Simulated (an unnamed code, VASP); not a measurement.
# SnO2: VASP beside the unnamed code, part 2 of 3

One calculation is typed for both programs; each brings its own data sets. How far apart do they land? The cell is taken from a series of runs on this material, whose earlier steps may have relaxed, scaled, displaced or heated it; both programs get it as it stands.

VASP 6.6.1 and the unnamed code.

So far: Starting point; the unnamed code: zone-centre phonons, PBE, pair 1.

**3. VASP: zone-centre phonons, PBE, pair 1**

Level of this step: PBE; plane waves and PAW (Sn_d, O) (VASP).

The same cell, functional and mesh now go to VASP, with its own data sets.

Lines of VASP's logs that name or quote its potential files are left out.

INCAR

```
SYSTEM = SnO2
PREC = Accurate
ENCUT = 600
EDIFF = 1E-08
NELM = 120
ISMEAR = 0
SIGMA = 0.01
LREAL = .FALSE.
ALGO = Normal
GGA = PE
NBANDS = 19
LORBIT = 11
LWAVE = .FALSE.
LCHARG = .FALSE.
ISIF = 2
IBRION = 8
LASPH = .TRUE.
GGA_COMPAT = .FALSE.
EFERMI = MIDGAP
NELMDL = -8
KPAR = 2
```

POSCAR

```
SnO2
1.0
    3.2272770113      0.0000000000      0.0000000000
   -1.6136385057      2.7669548380      0.0000000000
    0.0000000000      0.0000000000     28.3080000000
Sn O
1 2
Direct
    0.0000000000      0.0000000000      0.3532570298
    0.3334513622      0.6669027243      0.3892442242
    0.6665486378      0.3330972757      0.3172698354
```

KPOINTS

```
Automatic mesh
0
Gamma
9 9 1
0 0 0
```

Potentials, in the order of the species: Sn_d and O (PBE family, release 64).

Run with:

```bash
> mpirun -np 2 vasp_std
```

Numbers of over 12 decimals in the logs are rounded to 6 here.

Output:

```text
[banner, memory and clock lines left out]
running    2 mpi-ranks, on    1 nodes
 distrk:  each k-point on    1 cores,    2 groups
 distr:  one band on    1 cores,    1 groups

 POSCAR found type information on POSCAR SnO
 POSCAR found :  2 types and       3 ions
 LDA part: xc-table for (Slater+PW92), standard interpolation
 POSCAR, INCAR and KPOINTS ok, starting setup
 FFT: planning ... GRIDC
 FFT: planning ... GRID_SOFT
 FFT: planning ... GRID
 WAVECAR not read
 entering main loop
       N       E                     dE             d eps       ncg     rms          rms(c)
DAV:   1     0.260413612834E+03    0.26041E+03   -0.12130E+04  1022   0.124E+03
DAV:   2     0.177230214320E+02   -0.24269E+03   -0.23281E+03  1326   0.283E+02
DAV:   3    -0.202218755227E+02   -0.37945E+02   -0.37741E+02  1260   0.136E+02
DAV:   4    -0.211556849972E+02   -0.93381E+00   -0.93333E+00  1328   0.257E+01
DAV:   5    -0.211678063275E+02   -0.12121E-01   -0.12120E-01  1286   0.285E+00
DAV:   6    -0.211683036107E+02   -0.49728E-03   -0.49728E-03  1355   0.506E-01
DAV:   7    -0.211683155607E+02   -0.11950E-04   -0.11950E-04  1399   0.696E-02
DAV:   8    -0.211683156785E+02   -0.11780E-06   -0.11775E-06  1353   0.695E-03    0.107E+01
DAV:   9    -0.181980927119E+02    0.29702E+01   -0.13977E+01  1499   0.602E+01    0.449E+00
DAV:  10    -0.182036812254E+02   -0.55885E-02   -0.76166E-01   977   0.686E+00    0.225E+00
DAV:  11    -0.181835772072E+02    0.20104E-01   -0.76492E-02  1169   0.293E+00    0.736E-01
DAV:  12    -0.181807257469E+02    0.28515E-02   -0.13944E-02  1503   0.188E+00    0.101E-01
DAV:  13    -0.181812889121E+02   -0.56317E-03   -0.20665E-03  1143   0.421E-01    0.385E-02
DAV:  14    -0.181813346098E+02   -0.45698E-04   -0.13505E-04  1446   0.116E-01    0.169E-02
[...]
DAV:  20    -0.181816115651E+02   -0.16214E-04   -0.42663E-07  1203   0.326E-03    0.967E-04
DAV:  21    -0.181816195382E+02   -0.79731E-05   -0.39279E-07  1233   0.428E-03    0.369E-04
DAV:  22    -0.181816211758E+02   -0.16377E-05   -0.18988E-08  1187   0.131E-03    0.175E-04
DAV:  23    -0.181816223105E+02   -0.11347E-05   -0.92023E-09   975   0.623E-04    0.623E-05
DAV:  24    -0.181816228703E+02   -0.55980E-06   -0.57214E-09   979   0.372E-04    0.202E-05
DAV:  25    -0.181816229657E+02   -0.95363E-07   -0.66741E-10  1031   0.150E-04    0.807E-06
DAV:  26    -0.181816229814E+02   -0.15709E-07    0.70838E-11  1159   0.711E-05    0.123E-05
DAV:  27    -0.181816229876E+02   -0.62496E-08    0.86118E-11   875   0.610E-05
   1 F= -.18181623E+02 E0= -.18181623E+02  d E =0.000000E+00
 Linear response reoptimize wavefunctions to high precision
DAV:   1    -0.181816229942E+02   -0.65129E-08    0.11247E-10   885   0.394E-05
DAV:   2    -0.181816229942E+02   -0.25466E-10    0.11532E-10  1117   0.156E-05
 Linear response DOF=           6
 Linear response progress:
  Degree of freedom:   1/  6
       N       E                     dE             d eps       ncg     rms          rms(c)
RMM:   1    -0.199511342396E+00   -0.19951E+00    0.19842E+00  1216   0.178E+01
RMM:   2    -0.206114034674E+00   -0.66027E-02   -0.19181E-02  1733   0.114E+00    0.947E-02
RMM:   3    -0.205828261571E+00    0.28577E-03   -0.14969E-03  1778   0.276E-01    0.533E-02
RMM:   4    -0.205404131748E+00    0.42413E-03   -0.15460E-04  1855   0.943E-02    0.280E-02
RMM:   5    -0.205227334925E+00    0.17680E-03   -0.33217E-05  1848   0.424E-02    0.656E-03
RMM:   6    -0.205214169761E+00    0.13165E-04   -0.48425E-06  2020   0.159E-02    0.196E-03
RMM:   7    -0.205223902922E+00   -0.97332E-05   -0.81471E-07  2027   0.553E-03    0.419E-04
RMM:   8    -0.205224800869E+00   -0.89795E-06   -0.17615E-07  2060   0.209E-03    0.124E-04
RMM:   9    -0.205225474798E+00   -0.67393E-06    0.86152E-08  2017   0.950E-04    0.355E-05
RMM:  10    -0.205225615861E+00   -0.14106E-06    0.70884E-08  2103   0.482E-04    0.105E-05
RMM:  11    -0.205225644818E+00   -0.28957E-07   -0.11397E-08  2099   0.279E-04    0.282E-06
RMM:  12    -0.205225645151E+00   -0.33308E-09   -0.74310E-08  2068   0.186E-04    0.399E-06
 first order change of Fermi-energy  -0.39220E-05
 force on displaced ion       1 direction 1 : -13.802   0.000   0.000
 Linear response progress:
  Degree of freedom:   2/  6
       N       E                     dE             d eps       ncg     rms          rms(c)
RMM:   1    -0.199301514791E+00   -0.19930E+00    0.19886E+00  1215   0.177E+01
RMM:   2    -0.205966505302E+00   -0.66650E-02   -0.19195E-02  1733   0.114E+00    0.954E-02
RMM:   3    -0.205686951601E+00    0.27955E-03   -0.14938E-03  1780   0.275E-01    0.537E-02
RMM:   4    -0.205273633737E+00    0.41332E-03   -0.15634E-04  1880   0.950E-02    0.285E-02
RMM:   5    -0.205115629610E+00    0.15800E-03   -0.35508E-05  1961   0.442E-02    0.117E-02
RMM:   6    -0.205087075062E+00    0.28555E-04   -0.68876E-06  1993   0.203E-02    0.413E-03
RMM:   7    -0.205091318552E+00   -0.42435E-05   -0.11031E-06  2048   0.719E-03    0.519E-04
RMM:   8    -0.205094667946E+00   -0.33494E-05   -0.18746E-07  2098   0.264E-03    0.205E-04
RMM:   9    -0.205094952842E+00   -0.28490E-06   -0.98757E-08  2050   0.113E-03    0.495E-05
RMM:  10    -0.205094991078E+00   -0.38236E-07    0.17723E-07  2081   0.547E-04    0.438E-05
RMM:  11    -0.205095220003E+00   -0.22892E-06    0.54645E-07  2071   0.317E-04    0.116E-05
[...]
RMM:   8    -0.244399887811E+00   -0.26240E-04   -0.12200E-05  1900   0.120E-02    0.172E-03
RMM:   9    -0.244387485775E+00    0.12402E-04   -0.25268E-06  1976   0.615E-03    0.102E-03
RMM:  10    -0.244394543474E+00   -0.70577E-05   -0.14628E-06  1851   0.359E-03    0.366E-04
RMM:  11    -0.244392574022E+00    0.19695E-05   -0.81339E-07  1918   0.203E-03    0.448E-04
RMM:  12    -0.244393649103E+00   -0.10751E-05   -0.99759E-08  1941   0.146E-03    0.144E-04
RMM:  13    -0.244393984049E+00   -0.33495E-06    0.65384E-07  2005   0.547E-04    0.101E-04
RMM:  14    -0.244393890754E+00    0.93295E-07   -0.18189E-08  1903   0.485E-04    0.320E-05
RMM:  15    -0.244393956863E+00   -0.66109E-07   -0.18473E-07  1991   0.190E-04    0.200E-05
RMM:  16    -0.244393965927E+00   -0.90637E-08   -0.55699E-08  1873   0.245E-04    0.758E-06
 first order change of Fermi-energy  -0.22671E-03
 force on displaced ion       1 direction 3 :   0.000  -0.503 -25.910
 Linear response progress:
  Degree of freedom:   4/  6
       N       E                     dE             d eps       ncg     rms          rms(c)
RMM:   1    -0.370565854389E+00   -0.37057E+00    0.23901E-01  3346   0.404E+00
RMM:   2    -0.355624241047E+00    0.14942E-01   -0.10640E-02  2645   0.114E+00    0.155E-01
RMM:   3    -0.357642377622E+00   -0.20181E-02   -0.15675E-03  2817   0.305E-01    0.838E-02
RMM:   4    -0.359288005997E+00   -0.16456E-02   -0.50483E-04  2712   0.164E-01    0.176E-02
RMM:   5    -0.359299486120E+00   -0.11480E-04   -0.40333E-05  3088   0.425E-02    0.858E-03
RMM:   6    -0.359197009157E+00    0.10248E-03   -0.84075E-06  3136   0.181E-02    0.179E-03
RMM:   7    -0.359226971558E+00   -0.29962E-04   -0.58676E-07  3163   0.535E-03    0.862E-04
RMM:   8    -0.359218223784E+00    0.87478E-05   -0.93235E-08  3212   0.211E-03    0.151E-04
RMM:   9    -0.359218905557E+00   -0.68177E-06   -0.27177E-07  3355   0.669E-04    0.690E-05
RMM:  10    -0.359219681140E+00   -0.77558E-06    0.92847E-08  3283   0.266E-04    0.167E-05
RMM:  11    -0.359219737838E+00   -0.56698E-07    0.35514E-08  3312   0.123E-04    0.594E-06
RMM:  12    -0.359219785838E+00   -0.48000E-07   -0.13442E-08  3333   0.814E-05    0.248E-06
RMM:  13    -0.359219771555E+00    0.14283E-07   -0.72416E-08  3276   0.629E-05    0.564E-07
RMM:  14    -0.359219775246E+00   -0.36905E-08   -0.30233E-08  3025   0.590E-05    0.270E-07
 first order change of Fermi-energy   0.16194E-03
 force on displaced ion       2 direction 1 :  -8.943  -0.005   0.002
 Linear response progress:
  Degree of freedom:   5/  6
       N       E                     dE             d eps       ncg     rms          rms(c)
RMM:   1    -0.368799964814E+00   -0.36880E+00    0.25425E-01  2053   0.406E+00
RMM:   2    -0.355454951189E+00    0.13345E-01   -0.10619E-02  1604   0.113E+00    0.156E-01
RMM:   3    -0.357476422919E+00   -0.20215E-02   -0.15282E-03  1725   0.301E-01    0.841E-02
RMM:   4    -0.359121346827E+00   -0.16449E-02   -0.48937E-04  1655   0.161E-01    0.180E-02
RMM:   5    -0.359145989442E+00   -0.24643E-04   -0.39732E-05  1901   0.416E-02    0.974E-03
RMM:   6    -0.359050304870E+00    0.95685E-04   -0.84586E-06  1919   0.182E-02    0.231E-03
RMM:   7    -0.359055750151E+00   -0.54453E-05   -0.53722E-07  1957   0.509E-03    0.112E-03
RMM:   8    -0.359068407971E+00   -0.12658E-04   -0.13194E-07  1871   0.219E-03    0.397E-04
RMM:   9    -0.359063543380E+00    0.48646E-05    0.16557E-09  1948   0.850E-04    0.756E-05
RMM:  10    -0.359064400759E+00   -0.85738E-06    0.39267E-08  1981   0.312E-04    0.288E-05
RMM:  11    -0.359064420726E+00   -0.19967E-07    0.77650E-08  1988   0.145E-04    0.800E-06
RMM:  12    -0.359064624876E+00   -0.20415E-06   -0.57898E-08  1988   0.910E-05    0.341E-06
RMM:  13    -0.359064593046E+00    0.31830E-07   -0.53395E-08  1982   0.717E-05    0.190E-06
RMM:  14    -0.359064616604E+00   -0.23558E-07   -0.33283E-08  1953   0.641E-05    0.106E-06
RMM:  15    -0.359064612153E+00    0.44513E-08    0.28528E-09  1880   0.632E-05    0.696E-07
 first order change of Fermi-energy   0.19489E+00
 force on displaced ion       2 direction 2 :   0.000  -9.272  -0.183
 Linear response progress:
  Degree of freedom:   6/  6
       N       E                     dE             d eps       ncg     rms          rms(c)
RMM:   1    -0.409589056037E+00   -0.40959E+00    0.21542E-01  2004   0.417E+00
RMM:   2    -0.396993782301E+00    0.12595E-01   -0.13902E-02  1682   0.101E+00    0.192E-01
RMM:   3    -0.397860132296E+00   -0.86635E-03   -0.22467E-03  1838   0.323E-01    0.820E-02
RMM:   4    -0.398508544759E+00   -0.64841E-03   -0.33660E-04  1818   0.131E-01    0.392E-02
RMM:   5    -0.398920991432E+00   -0.41245E-03   -0.19102E-04  1900   0.860E-02    0.118E-02
RMM:   6    -0.398891525319E+00    0.29466E-04   -0.92204E-06  1947   0.209E-02    0.733E-03
RMM:   7    -0.398744887378E+00    0.14664E-03   -0.38995E-06  1745   0.128E-02    0.207E-03
RMM:   8    -0.398740354091E+00    0.45333E-05   -0.85191E-07  1824   0.499E-03    0.154E-03
RMM:   9    -0.398701066923E+00    0.39287E-04   -0.29927E-06  1882   0.606E-03    0.656E-04
RMM:  10    -0.398685966529E+00    0.15100E-04   -0.98556E-07  1893   0.294E-03    0.363E-04
RMM:  11    -0.398675795581E+00    0.10171E-04   -0.68779E-07  1955   0.177E-03    0.248E-04
RMM:  12    -0.398672606495E+00    0.31891E-05   -0.70151E-07  1852   0.121E-03    0.941E-05
RMM:  13    -0.398671104879E+00    0.15016E-05   -0.17653E-06  2045   0.548E-04    0.796E-05
RMM:  14    -0.398669911243E+00    0.11936E-05   -0.84113E-08  1790   0.418E-04    0.404E-05
[...]
RMM:  18    -0.398668775322E+00    0.31061E-07    0.90180E-08  1955   0.115E-04    0.465E-06
RMM:  19    -0.398668734057E+00    0.41265E-07   -0.79268E-08  1996   0.984E-05    0.154E-06
RMM:  20    -0.398668721095E+00    0.12963E-07   -0.11955E-07  1999   0.853E-05    0.101E-06
RMM:  21    -0.398668711880E+00    0.92152E-08   -0.16546E-07  1986   0.803E-05    0.672E-07
RMM:  22    -0.398668710093E+00    0.17864E-08   -0.15383E-07  1976   0.755E-05    0.258E-07
RMM:  23    -0.398668707607E+00    0.24858E-08   -0.19603E-07  1946   0.731E-05    0.184E-07
RMM:  24    -0.398668707638E+00   -0.30138E-10   -0.19344E-07  1872   0.728E-05    0.105E-07
RMM:  25    -0.398668707091E+00    0.54631E-09   -0.16644E-07  1892   0.726E-05    0.557E-08
 first order change of Fermi-energy  -0.18563E+01
 force on displaced ion       2 direction 3 :   0.000  -0.189 -13.236
 Linear response finished
```

OUTCAR, selected parts (step 3):

```text
ion  position               nearest neighbor table
   1  0.000  0.000  0.353-   2 2.11   3 2.11   3 2.12   2 2.12   2 2.12   3 2.12
   2  0.333  0.667  0.389-   1 2.11   1 2.12   1 2.12
   3  0.667  0.333  0.317-   1 2.11   1 2.12   1 2.12

  LATTYP: Found a base centered orthorhombic cell.
 ALAT       =     3.2272770113
 B/A-ratio  =     1.7147302995
 C/A-ratio  =     8.7714813141

 Subroutine GETGRP returns: Found  4 space group operations
 (whereof  2 operations were pure point group operations)

The static configuration has the point symmetry C_1h.
 The point group associated with its full space group is C_2h.

 Found     25 irreducible k-points:

   k-points           NKPTS =     25   k-points in BZ     NKDIM =     25   number of bands    NBANDS=     19

   dimension x,y,z NGX =    28 NGY =   28 NGZ =  240
   dimension x,y,z NGXF=    56 NGYF=   56 NGZF=  480

   ENCUT  =  600.0 eV  44.10 Ry    6.64 a.u.   6.45  6.40 56.54*2*pi/ulx,y,z

   NELECT =      26.0000    total number of electrons

 k-points in reciprocal lattice and weights: Automatic mesh
   0.00000000  0.00000000  0.00000000       0.012
   0.11111111 -0.00000000  0.00000000       0.049
   0.22222222 -0.00000000  0.00000000       0.049
   0.33333333 -0.00000000  0.00000000       0.049
   0.44444444 -0.00000000  0.00000000       0.049
   0.00000000  0.11111111  0.00000000       0.025
   0.11111111  0.11111111  0.00000000       0.049
   0.22222222  0.11111111  0.00000000       0.049
   0.33333333  0.11111111  0.00000000       0.049
[...]
0.00000000  0.44444444  0.00000000       0.025
   0.11111111  0.44444444  0.00000000       0.025

 average (electrostatic) potential at core
       1-111.4645       2 -79.7353       3 -79.7353

  Total        0.3808728      0.9046063      0.0281417     -0.0000000      0.0041361     -0.0000000
  in kB        2.4140324      5.7335381      0.1783662     -0.0000000      0.0262150     -0.0000000
  external PRESSURE =       2.7753123 kB  Pullay stress =       0.0000000 kB

  energy-cutoff  :      600.00
  volume of cell :      252.78
      direct lattice vectors                 reciprocal lattice vectors
     3.227277011  0.000000000  0.000000000     0.309858744  0.180704070  0.000000000
    -1.613638506  2.766954838  0.000000000     0.000000000  0.361408139  0.000000000
     0.000000000  0.000000000 28.308000000     0.000000000  0.000000000  0.035325703

 POSITION                                       TOTAL-FORCE (eV/Angst)
 -----------------------------------------------------------------------------------
      0.00000      0.00000     10.00000         0.000000      0.000000      0.000000
      0.00000      1.84529     11.01873        -0.000000      0.002127      0.056328
      1.61364      0.92167      8.98127         0.000000     -0.002127     -0.056328
 -----------------------------------------------------------------------------------
    total drift:                               -0.000000      0.000000      0.000078

 Eigenvectors and eigenvalues of the dynamical matrix
 ----------------------------------------------------

   1 f  =   15.860057 THz    99.651678 2PiTHz  529.034560 cm-1    65.591896 meV
             X         Y         Z           dx          dy          dz
      0.000000  0.000000 10.000000     0.000000   -0.020437   -0.460252
      0.000000  1.845290 11.018725    -0.000000    0.027796    0.626979
      1.613639  0.921665  8.981275    -0.000000    0.027796    0.626979

   2 f  =   14.369162 THz    90.284110 2PiTHz  479.303665 cm-1    59.426054 meV
             X         Y         Z           dx          dy          dz
      0.000000  0.000000 10.000000    -0.000000    0.000000    0.000000
      0.000000  1.845290 11.018725    -0.000000    0.037393    0.706117
      1.613639  0.921665  8.981275     0.000000   -0.037393   -0.706117

   3 f  =   13.100112 THz    82.310430 2PiTHz  436.972692 cm-1    54.177684 meV
             X         Y         Z           dx          dy          dz
      0.000000  0.000000 10.000000    -0.000000    0.000000   -0.000000
      0.000000  1.845290 11.018725    -0.000000    0.706117   -0.037393
      1.613639  0.921665  8.981275     0.000000   -0.706117    0.037393

   4 f  =   12.946506 THz    81.345297 2PiTHz  431.848961 cm-1    53.542423 meV
             X         Y         Z           dx          dy          dz
      0.000000  0.000000 10.000000     0.000000    0.000000   -0.000000
      0.000000  1.845290 11.018725    -0.707107   -0.000000    0.000000
      1.613639  0.921665  8.981275     0.707107    0.000000   -0.000000

   5 f  =   11.893063 THz    74.726317 2PiTHz  396.709870 cm-1    49.185733 meV
             X         Y         Z           dx          dy          dz
      0.000000  0.000000 10.000000    -0.000000    0.460625   -0.020425
      0.000000  1.845290 11.018725     0.000000   -0.626842    0.027800
      1.613639  0.921665  8.981275     0.000000   -0.626842    0.027800

   6 f  =   11.576529 THz    72.737477 2PiTHz  386.151445 cm-1    47.876656 meV
             X         Y         Z           dx          dy          dz
      0.000000  0.000000 10.000000     0.460476    0.000000   -0.000000
      0.000000  1.845290 11.018725    -0.627679   -0.000000    0.000000
      1.613639  0.921665  8.981275    -0.627679   -0.000000    0.000000

   7 f/i=    0.001519 THz     0.009547 2PiTHz    0.050683 cm-1     0.006284 meV
             X         Y         Z           dx          dy          dz
      0.000000  0.000000 10.000000    -0.000000   -0.078225   -0.884098
      0.000000  1.845290 11.018725    -0.000000   -0.028729   -0.324500
      1.613639  0.921665  8.981275    -0.000000   -0.028729   -0.324500

   8 f/i=    0.003871 THz     0.024320 2PiTHz    0.129111 cm-1     0.016008 meV
             X         Y         Z           dx          dy          dz
      0.000000  0.000000 10.000000    -0.000000   -0.883905    0.078240
      0.000000  1.845290 11.018725    -0.000000   -0.324763    0.028709
      1.613639  0.921665  8.981275    -0.000000   -0.324763    0.028709

   9 f/i=    0.004103 THz     0.025782 2PiTHz    0.136871 cm-1     0.016970 meV
             X         Y         Z           dx          dy          dz
      0.000000  0.000000 10.000000     0.887672   -0.000000    0.000000
      0.000000  1.845290 11.018725     0.325606   -0.000000    0.000000
      1.613639  0.921665  8.981275     0.325606   -0.000000    0.000000

 ELASTIC MODULI CONTR FROM IONIC RELAXATION (kBar)
 Direction    XX          YY          ZZ          XY          YZ          ZX
 --------------------------------------------------------------------------------
 XX         -92.1722    -92.2653   -126.6826      0.0000      8.7412     -0.0000
 YY         -92.2653    -97.3263   -129.1935      0.0000    -19.0936      0.0000
 ZZ        -126.6826   -129.1935   -175.2571      0.0000     -1.3422      0.0000
 XY           0.0000      0.0000      0.0000     -1.4819      0.0000     14.2938
 YZ           8.7412    -19.0936     -1.3422      0.0000   -156.8844      0.0000
 ZX          -0.0000      0.0000      0.0000     14.2938      0.0000   -137.8719
 --------------------------------------------------------------------------------
```

**4. Side by side**

Known differences besides the potentials themselves: fixed occupations in the unnamed code, narrow Gaussian smearing in VASP; the unnamed code cuts the interaction across the vacuum, VASP repeats the sheet without a dipole correction; the cutoff is 420 eV in the unnamed code and 600 eV in VASP. Total energies have different zeros and are not compared.

Compared:

| quantity | unnamed code | VASP | difference |
| --- | --- | --- | --- |
| optical mode 1 (cm⁻¹) | 381.1 | 386.2 | -1.30 % |
| optical mode 2 (cm⁻¹) | 391.6 | 396.7 | -1.28 % |
| optical mode 3 (cm⁻¹) | 428.5 | 431.8 | -0.78 % |
| optical mode 4 (cm⁻¹) | 433.7 | 437.0 | -0.75 % |
| optical mode 5 (cm⁻¹) | 478.7 | 479.3 | -0.12 % |
| optical mode 6 (cm⁻¹) | 531.2 | 529.0 | +0.41 % |

Modes are paired by rising frequency, not by their patterns, so a pair may set unlike modes beside each other; they are those without the splitting of longitudinal modes. Where the cell holds vacuum, a pressure given here is an average over it and none of the material.

[end of part 2 of 3]

[Lines on the potential files, build, host, timing and source positions are cut from VASP's logs without a mark.]

[Logs are printed without paths, hosts, clocks, repeated set-up lines and the standing remarks that a program may print on its own settings, such as how far it seeks lower states.]

[Hosts, paths, dates, database ids (printed as entryN), source tags and the programs' standing remarks are cut or masked in the printed files.]

[VASP runs that did not converge can be left out without a line of their own.]
